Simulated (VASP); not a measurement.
All values below come from PBEsol GGA with spin-orbit coupling, VASP's PBE PAW potentials (set 64) (plane waves; VASP 6.6.1).

VASP ran on this input.

KPOINTS:
```
Automatic mesh
0
Gamma
8 8 8
0 0 0
```

INCAR:
```
! general
SYSTEM         =  ScBRh3
PREC           =  Accurate
ENCUT          =  400
LREAL          =  F
LASPH          =  T

! electronic loop
EDIFF          =  1E-6
NELM           =  100
ALGO           =  Normal
LMAXMIX        =  4

! smearing
ISMEAR         =  0
SIGMA          =  0.1

! functional
GGA            =  PS
GGA_COMPAT     =  F

! spin
MAGMOM         =  0.0 0.0 0.0 0.0 0.0 0.0 0.0 0.0 0.0 0.0 0.0 0.0 0.0 0.0 0.0
LSORBIT        =  T
LNONCOLLINEAR  =  T

! ions
ISIF           =  2

! output
LWAVE          =  F
LCHARG         =  F
LORBIT         =  11
```

**POSCAR**
```
ScBRh3
1
    4.0966700000     0.0000000000     0.0000000000
    0.0000000000     4.0966700000     0.0000000000
    0.0000000000     0.0000000000     4.0966700000
Sc B Rh
1 1 3
Direct
  0.0000000000   0.0000000000   0.0000000000
  0.5000000000   0.5000000000   0.5000000000
  0.0000000000   0.5000000000   0.5000000000
  0.5000000000   0.0000000000   0.5000000000
  0.5000000000   0.5000000000   0.0000000000
```

POTCAR, in this order: Sc_sv B Rh_pv (PBE.64 set). Program: vasp_ncl.

Output

File OSZICAR:
```
       N       E                     dE             d eps       ncg     rms          rms(c)
DAV:   1     0.792715085195E+03    0.79272E+03   -0.28158E+04  5180   0.160E+03
DAV:   2     0.278973751879E+02   -0.76482E+03   -0.75120E+03  4900   0.586E+02
DAV:   3    -0.408534967840E+02   -0.68751E+02   -0.64637E+02  7162   0.162E+02
DAV:   4    -0.467138323869E+02   -0.58603E+01   -0.55897E+01  7888   0.552E+01
DAV:   5    -0.468414561271E+02   -0.12762E+00   -0.12595E+00  7648   0.828E+00    0.243E+01
DAV:   6    -0.425068152118E+02    0.43346E+01   -0.16926E+01  6392   0.292E+01    0.496E+00
DAV:   7    -0.423995097825E+02    0.10731E+00   -0.27499E+00  7650   0.125E+01    0.409E+00
DAV:   8    -0.422994481300E+02    0.10006E+00   -0.38179E-01  7320   0.478E+00    0.215E+00
DAV:   9    -0.422786530995E+02    0.20795E-01   -0.10427E-01  6876   0.196E+00    0.414E-01
DAV:  10    -0.422756325333E+02    0.30206E-02   -0.22398E-02  6698   0.106E+00    0.307E-01
DAV:  11    -0.422754078071E+02    0.22473E-03   -0.10452E-03  6912   0.254E-01    0.743E-02
DAV:  12    -0.422753832272E+02    0.24580E-04   -0.12223E-04  7188   0.672E-02    0.190E-02
DAV:  13    -0.422753820274E+02    0.11998E-05   -0.35048E-05  6488   0.308E-02    0.943E-03
DAV:  14    -0.422753812673E+02    0.76008E-06   -0.45008E-06  6248   0.170E-02
   1 F= -.42275381E+02 E0= -.42265696E+02  d E =-.193704E-01  mag=     0.0000    -0.0000    -0.0000
```

### OUTCAR
```
------------------------ aborting loop because EDIFF is reached ----------------------------------------
  FORCE on cell =-STRESS in cart. coord.  units (eV):
  Direction    XX          YY          ZZ          XY          YZ          ZX
  --------------------------------------------------------------------------------------
  Total       -1.8832331     -1.8832331     -1.8832331     -0.0000000     -0.0000000     -0.0000000
  in kB      -43.8855674    -43.8855674    -43.8855674     -0.0000000     -0.0000000     -0.0000000
  external PRESSURE =     -43.8855674 kB  Pullay stress =       0.0000000 kB
  volume of cell :       68.75
      direct lattice vectors                 reciprocal lattice vectors
     4.096670000  0.000000000  0.000000000     0.244100696  0.000000000  0.000000000
     0.000000000  4.096670000  0.000000000     0.000000000  0.244100696  0.000000000
     0.000000000  0.000000000  4.096670000     0.000000000  0.000000000  0.244100696
  FREE ENERGIE OF THE ION-ELECTRON SYSTEM (eV)
  ---------------------------------------------------
  free  energy   TOTEN  =       -42.2753812673 eV

  energy  without entropy=      -42.2560108986  energy(sigma->0) =      -42.26569608

 total charge

# of ion       s       p       d       tot
------------------------------------------
    1        2.247   6.161   0.965   9.373
    2        0.770   1.203   0.000   1.973
    3        0.387   6.315   7.222  13.924
    4        0.387   6.315   7.222  13.924
    5        0.387   6.315   7.222  13.924
--------------------------------------------------
tot          4.178  26.311  22.630  53.119

 magnetization (x)

# of ion       s       p       d       tot
------------------------------------------
    1        0.000   0.000   0.000   0.000
    2       -0.000  -0.000   0.000  -0.000
    3       -0.000   0.000   0.000   0.000
    4        0.000  -0.000   0.000   0.000
    5       -0.000   0.000   0.000  -0.000
--------------------------------------------------
tot         -0.000   0.000   0.000   0.000

 magnetization (y)

# of ion       s       p       d       tot
------------------------------------------
    1        0.000   0.000  -0.000  -0.000
    2        0.000   0.000   0.000   0.000
    3       -0.000   0.000  -0.000  -0.000
    4        0.000  -0.000   0.000   0.000
    5       -0.000  -0.000  -0.000  -0.000
--------------------------------------------------
tot         -0.000   0.000  -0.000  -0.000

 magnetization (z)

# of ion       s       p       d       tot
------------------------------------------
    1        0.000   0.000   0.000   0.000
    2        0.000  -0.000   0.000  -0.000
    3        0.000  -0.000  -0.000   0.000
    4       -0.000  -0.000  -0.000  -0.000
    5       -0.000   0.000   0.000  -0.000
--------------------------------------------------
tot          0.000  -0.000   0.000   0.000

 Ion:    1  E_soc:     -0.0078941

 Ion:    2  E_soc:     -0.0000306

 Ion:    3  E_soc:     -0.2940674

 Ion:    4  E_soc:     -0.2940673

 Ion:    5  E_soc:     -0.2940673
```
(Selected blocks of OUTCAR.)

At this cut-off the stress carries a Pulay error, which pulls relaxed volumes low.

The structure comes from a computed database's ScBRh3 entry; how it stands against other phases isn't given here. The cell was not relaxed at this level. The run is one of a series of settings (GGA_COMPAT = .FALSE., LNONCOLLINEAR = .TRUE., LSORBIT = .TRUE., MAGMOM = 0.0 0.0 0.0 0.0 0.0 0.0 0.0 0.0 0.0 0.0 0.0 0.0 0.0 0.0 0.0, program vasp_ncl against the base run), some of them coarse on purpose.
